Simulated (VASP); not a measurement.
Output of a VASP run:

### OSZICAR
```
       N       E                     dE             d eps       ncg     rms          rms(c)
DAV:   1    -0.127618986034E+03   -0.12762E+03   -0.86605E-04  2842   0.147E-01    0.417E-02
DAV:   2    -0.127619025509E+03   -0.39475E-04   -0.34767E-03  2888   0.312E-01    0.553E-02
DAV:   3    -0.127618817045E+03    0.20846E-03   -0.96870E-04  2918   0.168E-01    0.683E-03
DAV:   4    -0.127618819775E+03   -0.27303E-05   -0.36956E-05  2538   0.189E-02    0.182E-03
DAV:   5    -0.127618820102E+03   -0.32653E-06   -0.12071E-06  1782   0.448E-03
   1 F= -.12761882E+03 E0= -.12761880E+03  d E =-.461769E-04
```

OUTCAR:
```
------------------------ aborting loop because EDIFF is reached ----------------------------------------
  FORCE on cell =-STRESS in cart. coord.  units (eV):
  Direction    XX          YY          ZZ          XY          YZ          ZX
  --------------------------------------------------------------------------------------
  Total        3.1952751    -13.3635030     -0.4002969      0.0000000      0.0000000      0.0000000
  in kB       14.6953088    -61.4597476     -1.8409955      0.0000000      0.0000000      0.0000000
  external PRESSURE =     -16.2018114 kB  Pullay stress =       0.0000000 kB
  volume of cell :      348.37
      direct lattice vectors                 reciprocal lattice vectors
     3.166817562  0.000000000  0.000000000     0.315774427  0.000000000  0.000000000
     0.000000000  4.478556693  0.000000000     0.000000000  0.223286221  0.000000000
     0.000000000  0.000000000 24.562864092     0.000000000  0.000000000  0.040711865
 POSITION                                       TOTAL-FORCE (eV/Angst)
 -----------------------------------------------------------------------------------
      0.00000      0.00000      8.49800         0.000000      0.000000     -0.007185
      1.58341      2.23928      9.79720         0.000000      0.000000      0.014124
      0.00000      0.00000     11.46037         0.000000      0.000000      0.001254
      1.58341      2.23928     13.10249         0.000000      0.000000     -0.001254
      0.00000      0.00000     14.76566         0.000000      0.000000     -0.014124
      1.58341      2.23928     16.06486         0.000000      0.000000      0.007185
      1.58341      0.00000      9.88792         0.000000      0.000000      0.021121
      0.00000      2.23928      8.29594         0.000000      0.000000      0.008987
      1.58341      0.00000     13.06964         0.000000      0.000000      0.002280
      0.00000      2.23928     11.49322         0.000000      0.000000     -0.002280
      1.58341      0.00000     16.26693         0.000000      0.000000     -0.008987
      0.00000      2.23928     14.67494         0.000000      0.000000     -0.021121
 -----------------------------------------------------------------------------------
    total drift:                               -0.000000      0.000000     -0.000000
  FREE ENERGIE OF THE ION-ELECTRON SYSTEM (eV)
  ---------------------------------------------------
  free  energy   TOTEN  =      -127.6188201016 eV

  energy  without entropy=     -127.6187739248  energy(sigma->0) =     -127.61880471

 total charge

# of ion       s       p       d       tot
------------------------------------------
    1        0.311   6.197   2.449   8.957
    2        0.312   6.264   2.341   8.917
    3        0.298   6.260   2.356   8.915
    4        0.298   6.260   2.356   8.915
    5        0.312   6.264   2.341   8.917
    6        0.311   6.197   2.449   8.957
    7        0.873   1.598   0.000   2.471
    8        0.892   1.445   0.000   2.336
    9        0.863   1.551   0.000   2.414
   10        0.863   1.551   0.000   2.414
   11        0.892   1.445   0.000   2.336
   12        0.873   1.598   0.000   2.471
--------------------------------------------------
tot          7.097  46.629  14.293  68.020
```
(Selected blocks of OUTCAR.)

**POSCAR**
```
TaC(110) slab
1
    3.1668175622     0.0000000000     0.0000000000
    0.0000000000     4.4785566927     0.0000000000
    0.0000000000     0.0000000000    24.5628640923
Ta C
6 6
Direct
  0.0000000000   0.0000000000   0.3459694934
  0.5000000000   0.5000000000   0.3988623171
  0.0000000000   0.0000000000   0.4665730599
  0.5000000000   0.5000000000   0.5334269401
  0.0000000000   0.0000000000   0.6011376829
  0.5000000000   0.5000000000   0.6540305066
  0.5000000000   0.0000000000   0.4025556712
  0.0000000000   0.5000000000   0.3377430838
  0.5000000000   0.0000000000   0.5320894656
  0.0000000000   0.5000000000   0.4679105344
  0.5000000000   0.0000000000   0.6622569162
  0.0000000000   0.5000000000   0.5974443288
```

### Question
Write an INCAR and KPOINTS that could have produced this output.

### Answer
Several could match; the one computed here: the input of the run itself, PBE GGA, plane waves, VASP's PBE PAW potentials (set 64).

### KPOINTS
```
kpoints
0
gamma
 9 6 1
```

### INCAR
```
! general
SYSTEM  = TaC(110) slab
PREC    = Normal
ENCUT   = 450
LREAL   = .FALSE.
LASPH   = .TRUE.

! electronic loop
EDIFF   = 1E-6
NELM    = 100
NELMIN  = 4
ALGO    = Normal
LMAXMIX = 6

! smearing
ISMEAR  = 1
SIGMA   = 0.1

! functional
GGA     = PE

! output
LWAVE   = .FALSE.
LCHARG  = .FALSE.
LORBIT  = 11
LVHAR   = .TRUE.

! other
LDIPOL  = .TRUE.
IDIPOL  = 3
DIPOL   = 0.5 0.5 0.5
```

POTCAR, in this order: Ta_pv C (PBE.64 set). Program: vasp_std. Read from the step before: WAVECAR.

At this cut-off the stress carries a Pulay error, which pulls relaxed volumes low.

The cell is a thin slab with vacuum, built from TaC (rock salt): (110) face.
